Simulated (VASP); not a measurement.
Calculation: PBE GGA with D3 dispersion (zero damping), VASP's PBE PAW potentials (set 64) (plane waves; VASP).

VASP input:

INCAR:
```
ALGO = Normal
EDIFF = 1E-7
ENCUT = 520
GGA = PE
ISIF = 2
ISMEAR = -5
IVDW = 11
LASPH = .True.
LCHARG = .True.
LMAXMIX = 6
LORBIT = 11
LREAL = .False.
LWAVE = .False.
NEDOS = 601
NELM = 100
PREC = Accurate
SYSTEM = Cu3Au
```

KPOINTS:
```
Automatic
0
Gamma
 9 9 9
```

File POSCAR:
```
Cu3Au
1
    3.7223133254     0.0000000000    -0.0000000000
    0.0000000000     3.7223133254     0.0000000000
   -0.0000000000     0.0000000000     3.7223133254
Cu Au
3 1
Direct
  0.0000000000   0.5000000000   0.5000000000
  0.5000000000   0.0000000000   0.5000000000
  0.5000000000   0.5000000000   0.0000000000
  0.0000000000   0.0000000000   0.0000000000
```

POTCAR, in this order: Cu Au (PBE.64 set). Program: vasp_std.

Unless said otherwise, spin-orbit coupling is left out, though it shifts the bands of the heavy elements here.

Problem. Predict the energy per atom (σ→0), dispersion energy, band gap (on the k-mesh).

Solution. 
energy per atom (σ→0): -4.278 eV/atom
dispersion energy: -2.576 eV
band gap (on the k-mesh): none (metal, semimetal or under 0.01 eV)

File OSZICAR:
```
...
DAV:  13    -0.145362940354E+02    0.14141E-03   -0.24499E-04  2732   0.182E-01    0.175E-02
DAV:  14    -0.145362869377E+02    0.70977E-05   -0.24722E-05  2404   0.534E-02    0.953E-03
DAV:  15    -0.145362847764E+02    0.21613E-05   -0.61020E-07  1740   0.104E-02    0.348E-03
DAV:  16    -0.145362869270E+02   -0.21506E-05   -0.12948E-07  1020   0.113E-02    0.136E-03
DAV:  17    -0.145362885294E+02   -0.16024E-05   -0.88341E-08  1038   0.598E-03    0.187E-04
DAV:  18    -0.145362886677E+02   -0.13831E-06   -0.72286E-08   994   0.304E-03    0.484E-04
DAV:  19    -0.145362886138E+02    0.53896E-07   -0.16910E-08   988   0.189E-03
   1 F= -.17112424E+02 E0= -.17112424E+02  d E =0.000000E+00
```

The compound is Cu3Au in the L1_2 structure. It was relaxed first.
